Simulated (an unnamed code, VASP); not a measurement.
# Cross-check of MgF2 (P4_2/mnm) between VASP and the unnamed code, part 2 of 2

Wanted: the spread between two codes on one cell, functional and k mesh. The cell is taken from a series of runs on this material, whose earlier steps may have relaxed, scaled, displaced or heated it; both programs get it as it stands.

VASP 6.6.1 and the unnamed code.

So far: The starting structure; VASP: relaxation of cell and atoms, PBEsol.

The structure was built from a prototype and need not be the compound's stable phase.

### Step 3. The unnamed code: relaxation of cell and atoms, PBEsol

Level of this step: the unnamed code beside VASP: Kohn-Sham DFT, plane waves, PBEsol (unnamed code).

The unnamed code runs on its default PAW (the set named soft_2) files.

The same cell, functional and mesh now go to the unnamed code.

File input.yaml:

```yaml
crystal:
  lattice:
    - [4.6385155, 0.0, 0.0]
    - [0.0, 4.6385155, 0.0]
    - [0.0, 0.0, 3.0623508]
  atoms:
    - { symbol: Mg, position: [0.0, 0.0, 0.0] }
    - { symbol: Mg, position: [0.5, 0.5, 0.5] }
    - { symbol: F, position: [0.3033804, 0.3033804, 0.0] }
    - { symbol: F, position: [0.6966196, 0.6966196, 0.0] }
    - { symbol: F, position: [0.1966196, 0.8033804, 0.5] }
    - { symbol: F, position: [0.8033804, 0.1966196, 0.5] }
basis:
  ecutwfc: 420
  xc_grid: 2
hamiltonian:
  xc: pbesol
kpoints:
  mp_grid: { grid: [6, 6, 9] }
scf:
  occupations: { method: fixed }
  max_iter: 100
relax:
  f_tol: 0.005
  max_steps: 60
  cell: {}
output:
  forces: true
  stress: true
checkpoint:
  write: "../cell.run"
  compress: false
  write_wavefunctions: false
  write_every: 100000
```

Command:

```console
dft run input.yaml --threads 4 --pin off --max-ram 7536MiB --backend cpu --events-out ev --progress --plain --runs-dir out
```

Numbers of over 12 decimals in the logs are rounded to 6 here.

What it wrote:

```text
Engine: dft, x86_64-unknown-linux-gnu
Pseudopotentials: kind: paw
Pseudopotential: Mg, paw, valence charge 10, recommended cutoff 420 eV (normal), Mg.paw
Pseudopotential: F, paw, valence charge 7, recommended cutoff 420 eV (normal), F.paw
Functional definition: PBEsol
  exchange = pbesol_x
  correlation = pbesol_c
Crystal: 6 atoms, lattice volume = 65.889 Å³
Basis set: ecut = 420 eV, 1259 PW (Γ), exchange–correlation on 64×64×48 points (8 copies of the dense FFT grid, shifted against one another)
Bands: 30, of which v1, the nominal top of the filled ones, is band 24 counted from 1 (23 counted from 0)
Symmetry: 16 space group operations
Space group: P42/mnm (ITA 136), of the structure as read, at distance tolerance 4.0e-5 Å
k-points: 50 of 324
Non-local potential: Mg, projectors of the file, l = 0: 3, l = 1: 2, l = 2: 1
Non-local potential: F, projectors of the file, l = 0: 2, l = 1: 2, l = 2: 1
PAW form: soft (Blöchl's): semilocal exchange-correlation on the pseudo side does not see the compensation charge
PAW frozen core: Mg, regenerated for the run's functional, and the local potential with it (the file was generated under x = pbe(κ = 0.804, μ = 0.219515), c = pbe(β = 0.066725))
PAW frozen core: F, regenerated for the run's functional, and the local potential with it (the file was generated under x = pbe(κ = 0.804, μ = 0.219515), c = pbe(β = 0.066725))
PAW one-centre angular grid: Mg, 110 points (default); XC on 64 Gauss nodes
PAW one-centre angular grid: F, 110 points (default); XC on 64 Gauss nodes
Initial density: superposition of atomic densities (neutral atoms: chi_scale 0, normalization atom), corrected by the library's trained network
Initial wavefunctions: pseudopotential atomic-orbital guess
Functional: x = pbesol(κ = 0.804, μ = 0.123457), c = pbesol(β = 0.046)
SCF iter   1: F=—  HF=-7035.918946 eV  |F-HF|=—  |Δ(HF+E_count)|=         —  Δρ=1.45e-2  dr2=8.31e-2  ethr=1.77e-3  ⟨swp⟩=5.0  Hψ=5844  notcnv=0  defer=179
preconditioner: auto → Resta (q_TF=auto, 2.588 Å⁻¹)  ε∞=2.8  [insulator: Δε(μ)=6.733 eV  Ē_g=19.327 eV  n_scr=18 (ndim 8)  ℏωp=25.9 eV  f_vac=0.094  ε∞_Penn≈2.8]
SCF iter   2: F=—  HF=-7035.892255 eV  |F-HF|=—  |Δ(HF+E_count)|=   2.67e-2  Δρ=2.01e-3  dr2=7.96e-4  ethr=1.73e-4  ⟨swp⟩=2.1  Hψ=2678  notcnv=0  defer=183
SCF iter   3: F=—  HF=-7035.892167 eV  |F-HF|=—  |Δ(HF+E_count)|=   8.85e-5  Δρ=8.00e-4  dr2=2.50e-4  ethr=1.66e-6  ⟨swp⟩=2.0  Hψ=2587  notcnv=0  defer=147
automatic band count: iteration 3 solves 29 bands in place of 30: the levels show a gap, and the empty bands left out lie too high to hold charge; the band table lists the bands solved (type scf.n_extra_bands for more)
SCF iter   4: F=—  HF=-7035.892235 eV  |F-HF|=—  |Δ(HF+E_count)|=   6.84e-5  Δρ=2.55e-4  dr2=2.58e-5  ethr=5.21e-7  ⟨swp⟩=1.5  Hψ=1605  notcnv=0  defer=122
SCF iter   5: F=—  HF=-7035.892267 eV  |F-HF|=—  |Δ(HF+E_count)|=   3.19e-5  Δρ=3.45e-5  dr2=5.93e-7  ethr=5.37e-8  ⟨swp⟩=3.0  Hψ=3043  notcnv=0  defer=40
SCF iter   6: F=-7035.892268 eV  HF=-7035.892268 eV  |F-HF|=4.16e-9  |Δ(HF+E_count)|=   5.00e-7  Δρ=3.83e-6  dr2=9.72e-9  ethr=2.08e-10  ⟨swp⟩=4.1  Hψ=4867  notcnv=0
SCF 1 converged in 6 iterations: F = -7035.892268 eV  dr2 = 9.72e-9
  greatest PAW one-centre occupation: 1.000 electrons in one spin orbital (limit 2), on the Mg atom at site 1 (counted from 0), in its partial waves of l = 0
relax step   1: F+E_penalty+E_count = -7035.89226758 eV  Δ(F+E_penalty+E_count) = +0.000e0 eV  max|allowed force component| = 6.880e-4 eV/Å  Δτ_max = 0.0000 Å  P = +0.013 GPa  Ω = 65.889 Å³  (6 SCF iters, dr2 threshold 1.00e-7 eV, accepted)
Initial density: handed on by an earlier stage of this run
Initial wavefunctions: pseudopotential atomic-orbital guess (no wavefunctions were taken with the density)
iter 1 solved again at ethr=5.36e-9 eV; its pass at ethr=3.10e-3 eV (dr2=2.57e-6 eV) is discarded
SCF iter   1: F=—  HF=-7035.892244 eV  |F-HF|=—  |Δ(HF+E_count)|=         —  Δρ=4.48e-6  dr2=1.16e-8  ethr=5.36e-9  ⟨swp⟩=4.1  Hψ=10385  notcnv=0  defer=196
preconditioner: auto → Resta (q_TF=auto, 2.588 Å⁻¹)  ε∞=2.8  [insulator: Δε(μ)=6.892 eV  Ē_g=19.447 eV  n_scr=18 (ndim 8)  ℏωp=25.9 eV  f_vac=0.091  ε∞_Penn≈2.8]
SCF iter   2: F=—  HF=-7035.892268 eV  |F-HF|=—  |Δ(HF+E_count)|=   2.38e-5  Δρ=2.19e-6  dr2=3.78e-9  ethr=2.41e-11  ⟨swp⟩=2.3  Hψ=2629  notcnv=0  defer=196
SCF iter   3: F=—  HF=-7035.892268 eV  |F-HF|=—  |Δ(HF+E_count)|=   2.58e-9  Δρ=1.18e-6  dr2=1.15e-9  ethr=7.87e-12  ⟨swp⟩=2.9  Hψ=2738  notcnv=0  defer=196
SCF iter   4: F=-7035.892268 eV  HF=-7035.892268 eV  |F-HF|=4.55e-11  |Δ(HF+E_count)|=  9.90e-10  Δρ=4.72e-7  dr2=4.72e-11  ethr=1.00e-12  ⟨swp⟩=3.3  Hψ=5692  notcnv=0
SCF 2 converged in 4 iterations: F = -7035.892268 eV  dr2 = 4.72e-11
relax step   2: F+E_penalty+E_count = -7035.89226758 eV  Δ(F+E_penalty+E_count) = -2.022e-9 eV  max|allowed force component| = 6.855e-4 eV/Å  Δτ_max = 0.0000 Å  P = +0.013 GPa  Ω = 65.889 Å³  stress off target by 1.58e-2 GPa  SCF on the basis re-selected at this cell (its energy is not comparable with the rows above)  (4 SCF iters)
basis re-selected at this cell: Δ(F+E_penalty+E_count) = -2.022e-9 eV, ΔP = -0.000 GPa vs the last step (what re-selecting the basis moved, of the pressure what is left beyond the Pulay correction that the steps carried, after the strain that the cell walked since its last selection, with what the two solves' SCF thresholds leave and, on support functions, any second-order correction that the steps lacked; it is no m [...]
SCF converged after 4 iterations
Free energy (F): -7035.892268 eV
Harris-Foulkes:  -7035.892268 eV  (|F-HF|=4.55e-11)
Internal energy: -7035.892268 eV  (E = F + TS)
E sigma→0 (E₀):  -7035.892268 eV
Fermi energy:    2.257180 eV
--- Per-component energies (eV) ---
  E_band       = -822.298341
  E_kinetic    = 984.005665
  E_local      = -5319.169948  (includes V_loc(G=0)·N_el)
  E_nonlocal   = 486.675907
  E_hartree    = 1913.515964
  E_xc         = -374.660061
  E_vxc        = -483.742387  (∫ρ·V_xc dr)
  E_paw        = -1337.813141  (= ΣΔE_a)
  E_vpaw       = -317.107608  (= ΣTr[D̂ρ^β])
  E_aug_tail   = 0.008249  (compensation charges beyond the density's cutoff)
  E_ewald      = -3388.742397
  E_core_change = 0.287495  (= ΣΔE_core)
  E_smearing   = -0.000000  (= −TS)
  E_closure    = 0.000000  (closes the sum)
  Σ components = -7035.892268   (vs F -7035.892268, Δ=0.00e0)
--- Forces (eV/Å), atoms counted from 1 ---
  atom   1  Mg    -0.00000000    -0.00000000    -0.00000000
  atom   2  Mg    -0.00000000    -0.00000000    -0.00000000
  atom   3  F      0.00068552     0.00068552     0.00000000
  atom   4  F     -0.00068552    -0.00068552    -0.00000000
  atom   5  F     -0.00068552     0.00068552    -0.00000000
  atom   6  F      0.00068552    -0.00068552     0.00000000
  max |Σ_I F_I| component: 1.08e-19 eV/Å
--- Stress (GPa, compression-positive) ---
        0.015809       0.000000       0.000000
        0.000000       0.015809       0.000000
        0.000000       0.000000       0.006067
  P = ⅓ Tr σ = 0.0126 GPa (0.126 kbar)
--- Relaxed structure (1 steps of the walk, 1 accepted, 1 SCFs on fresh bases) ---
  F+E_penalty+E_count = -7035.89226758 eV   max|allowed force component| = 6.855e-4 eV/Å   (the final SCF, on the basis selected at the relaxed cell)
  cell:  # Å, volume = 65.8890 Å³
    - [4.6385155, 0.0, 0.0]
    - [0.0, 4.6385155, 0.0]
    - [0.0, 0.0, 3.0623508]
  atoms:
    - { symbol: Mg, position: [0.0, 0.0, 0.0] }
    - { symbol: Mg, position: [0.5, 0.5, 0.500000] }
    - { symbol: F, position: [0.303380, 0.303380, 0.0] }
    - { symbol: F, position: [0.696620, 0.696620, 0.0] }
    - { symbol: F, position: [0.1966196, 0.803380, 0.500000] }
    - { symbol: F, position: [0.803380, 0.1966196, 0.500000] }
```

Run time: 1.9 s. Hardware: 4 threads of Intel Xeon 6975P-C (Granite Rapids), shared host; peak memory 0.46 GiB.

Reading the cycles: dr2 is the Hartree energy of the density residual (eV), the measure of convergence; HF is the Harris–Foulkes estimate of the energy, which meets the free energy F at convergence.

### Step 4. Side by side

Known differences besides the potentials themselves: fixed occupations in the unnamed code, narrow Gaussian smearing in VASP; the data sets hold 48 valence electrons in the unnamed code (on its default PAW (the set named soft_2) files) and 32 in VASP; the cutoff is 420 eV in the unnamed code and 600 eV in VASP; the unnamed code makes its cores anew for this functional, VASP keeps those of its PBE data sets; the unnamed code adds a Pulay correction to the stress that steers its cell, VASP none. Total energies have different zeros and are not compared.

Compared:

| quantity | unnamed code | VASP | difference |
| --- | --- | --- | --- |
| volume (Å³) | 65.89 | 65.26 | +0.96 % |
| edge a after relaxation, in the typed setting (Å) | 4.638 | 4.623 | +0.33 % |
| edge c after relaxation, in the typed setting (Å) | 3.062 | 3.054 | +0.29 % |

### Step 5. Summary of results

```
difference in volume (relaxation of cell and atoms, PBEsol) : 0.96 %
```

In words: The difference in volume is 0.96 % (relaxation of cell and atoms, PBEsol), within the 1.2 % picked in this series as the mark of a large difference, as far as the stopping tolerances let one tell. The data sets hold unlike numbers of valence electrons (48 in the unnamed code and 32 in VASP), so part of the differences may come from the potentials. Such differences can come from data sets, numerical settings and the points named under the comparisons, not from the functional's error against experiment.

[Lines on the potential files, build, host, timing and source positions are cut from VASP's logs without a mark.]

[Logs are printed without paths, hosts, clocks, repeated set-up lines and the standing remarks that a program may print on its own settings, such as how far it seeks lower states.]

[Hosts, paths, dates, database ids (printed as entryN), source tags and the programs' standing remarks are cut or masked in the printed files.]

[VASP runs that did not converge can be left out without a line of their own.]
